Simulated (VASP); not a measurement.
Output of a VASP run:

File OSZICAR:
```
       N       E                     dE             d eps       ncg     rms          rms(c)
DAV:   1     0.255354773792E+03    0.25535E+03   -0.92947E+03  1464   0.168E+03
DAV:   2     0.185255764290E+02   -0.23683E+03   -0.22821E+03  1904   0.362E+02
DAV:   3    -0.474162884336E+02   -0.65942E+02   -0.64457E+02  2348   0.173E+02
DAV:   4    -0.533295484942E+02   -0.59133E+01   -0.58631E+01  2592   0.660E+01
DAV:   5    -0.535714575578E+02   -0.24191E+00   -0.23648E+00  2520   0.121E+01    0.893E+00
DAV:   6    -0.495808575254E+02    0.39906E+01   -0.10177E+01  2292   0.216E+01    0.456E+00
DAV:   7    -0.493323219990E+02    0.24854E+00   -0.49850E+00  2468   0.144E+01    0.191E+00
DAV:   8    -0.494333282595E+02   -0.10101E+00   -0.25939E+00  2376   0.167E+01    0.146E+00
DAV:   9    -0.493026209488E+02    0.13071E+00   -0.46903E-01  2552   0.640E+00    0.534E-01
DAV:  10    -0.493026580117E+02   -0.37063E-04   -0.20975E-01  2412   0.387E+00    0.313E-01
DAV:  11    -0.493021251179E+02    0.53289E-03   -0.15677E-02  2672   0.100E+00    0.219E-01
DAV:  12    -0.493008000237E+02    0.13251E-02   -0.26126E-03  2432   0.528E-01    0.144E-01
DAV:  13    -0.492996262445E+02    0.11738E-02   -0.66029E-03  2480   0.691E-01    0.202E-02
DAV:  14    -0.492996690402E+02   -0.42796E-04   -0.43425E-04  2472   0.164E-01    0.669E-03
DAV:  15    -0.492996728155E+02   -0.37752E-05   -0.83998E-05  2544   0.877E-02    0.558E-03
DAV:  16    -0.492996721107E+02    0.70471E-06   -0.63713E-06  2456   0.224E-02
   1 F= -.49299672E+02 E0= -.49290743E+02  d E =-.178583E-01  mag=    -0.0000    -0.0000    -0.0000
```

OUTCAR:
```
------------------------ aborting loop because EDIFF is reached ----------------------------------------
  FORCE on cell =-STRESS in cart. coord.  units (eV):
  Direction    XX          YY          ZZ          XY          YZ          ZX
  --------------------------------------------------------------------------------------
  Total       -1.7355079     -1.7355079     -1.7355079     -0.0000000     -0.0000000     -0.0000000
  in kB      -37.9020705    -37.9020705    -37.9020705     -0.0000000     -0.0000000     -0.0000000
  external PRESSURE =     -37.9020705 kB  Pullay stress =       0.0000000 kB
  volume of cell :       73.36
      direct lattice vectors                 reciprocal lattice vectors
     4.186246000  0.000000000  0.000000000     0.238877505  0.000000000  0.000000000
     0.000000000  4.186246000  0.000000000     0.000000000  0.238877505  0.000000000
     0.000000000  0.000000000  4.186246000     0.000000000  0.000000000  0.238877505
 POSITION                                       TOTAL-FORCE (eV/Angst)
 -----------------------------------------------------------------------------------
      0.00000      0.00000      0.00000         0.000000     -0.000000      0.000000
      3.34950      2.09312      2.09312        -0.040739     -0.000000      0.000000
      0.83675      2.09312      2.09312         0.040739     -0.000000      0.000000
      2.09312      3.34950      2.09312        -0.000000     -0.040739     -0.000000
      2.09312      0.83675      2.09312         0.000000      0.040739     -0.000000
      2.09312      2.09312      3.34950        -0.000000     -0.000000     -0.040739
      2.09312      2.09312      0.83675         0.000000     -0.000000      0.040739
 -----------------------------------------------------------------------------------
    total drift:                                0.000000      0.000000      0.000000
  FREE ENERGIE OF THE ION-ELECTRON SYSTEM (eV)
  ---------------------------------------------------
  free  energy   TOTEN  =       -49.2996721107 eV

  energy  without entropy=      -49.2818138293  energy(sigma->0) =      -49.29074297

 total charge

# of ion       s       p       d       f       tot
--------------------------------------------------
    1        1.990   5.660   0.617   0.224   8.491
    2        0.690   1.337   0.000   0.000   2.027
    3        0.690   1.337   0.000   0.000   2.027
    4        0.690   1.337   0.000   0.000   2.027
    5        0.690   1.337   0.000   0.000   2.027
    6        0.690   1.337   0.000   0.000   2.027
    7        0.690   1.337   0.000   0.000   2.027
--------------------------------------------------
tot          6.129  13.684   0.617   0.224  20.653

 magnetization (x)

# of ion       s       p       d       f       tot
--------------------------------------------------
    1        0.000   0.000   0.000   0.000   0.000
    2        0.000   0.000   0.000   0.000   0.000
    3       -0.000   0.000   0.000   0.000  -0.000
    4        0.000  -0.000   0.000   0.000  -0.000
    5        0.000  -0.000   0.000   0.000  -0.000
    6        0.000   0.000   0.000   0.000   0.000
    7       -0.000  -0.000   0.000   0.000  -0.000
--------------------------------------------------
tot          0.000  -0.000   0.000   0.000  -0.000

 magnetization (y)

# of ion       s       p       d       f       tot
--------------------------------------------------
    1       -0.000   0.000   0.000   0.000  -0.000
    2        0.000  -0.000   0.000   0.000  -0.000
    3        0.000  -0.000   0.000   0.000  -0.000
    4        0.000   0.000   0.000   0.000   0.000
    5       -0.000   0.000   0.000   0.000  -0.000
    6       -0.000   0.000   0.000   0.000   0.000
    7       -0.000   0.000   0.000   0.000   0.000
--------------------------------------------------
tot         -0.000  -0.000   0.000   0.000  -0.000
...
```
(Selected blocks of OUTCAR.)

POSCAR:
```
LaB6
1
    4.1862460000     0.0000000000     0.0000000000
    0.0000000000     4.1862460000     0.0000000000
    0.0000000000     0.0000000000     4.1862460000
La B
1 6
Direct
  0.0000000000   0.0000000000   0.0000000000
  0.8001200000   0.5000000000   0.5000000000
  0.1998800000   0.5000000000   0.5000000000
  0.5000000000   0.8001200000   0.5000000000
  0.5000000000   0.1998800000   0.5000000000
  0.5000000000   0.5000000000   0.8001200000
  0.5000000000   0.5000000000   0.1998800000
```

**Question.** Reconstruct the remaining input files.

**Answer.** One answer among several that fit: the input of the run itself, PBE GGA with spin-orbit coupling, plane waves, VASP's PBE PAW potentials (set 64).

**INCAR**
```
SYSTEM = LaB6
PREC = Accurate
ENCUT = 400
EDIFF = 1E-6
NELM = 100
ALGO = Normal
LREAL = .FALSE.
LASPH = .TRUE.
ISMEAR = 0
SIGMA = 0.136
GGA = PE
LMAXMIX = 6
LWAVE = .FALSE.
LCHARG = .FALSE.
ISIF = 2
LSORBIT = .TRUE.
LNONCOLLINEAR = .TRUE.
MAGMOM = 0.0 0.0 0.0 0.0 0.0 0.0 0.0 0.0 0.0 0.0 0.0 0.0 0.0 0.0 0.0 0.0 0.0 0.0 0.0 0.0 0.0
GGA_COMPAT = .FALSE.
LORBIT = 11
```

### KPOINTS
```
Automatic mesh
0
G
  7 7 7
```

POTCAR, in this order: La B (PBE.64 set). Program: vasp_ncl.

At this cut-off the stress carries a Pulay error, which pulls relaxed volumes low.

The structure is a computed database's LaB6 entry with its cell scaled on purpose, and the negative pressure shows that it is stretched past equilibrium; how the phase stands against other phases isn't given here. The cell was not relaxed at this level. The run is one of a series of settings (GGA_COMPAT = .FALSE., LNONCOLLINEAR = .TRUE., LSORBIT = .TRUE., MAGMOM = 0.0 0.0 0.0 0.0 0.0 0.0 0.0 0.0 0.0 0.0 0.0 0.0 0.0 0.0 0.0 0.0 0.0 0.0 0.0 0.0 0.0, program vasp_ncl against the base run), some of them coarse on purpose.
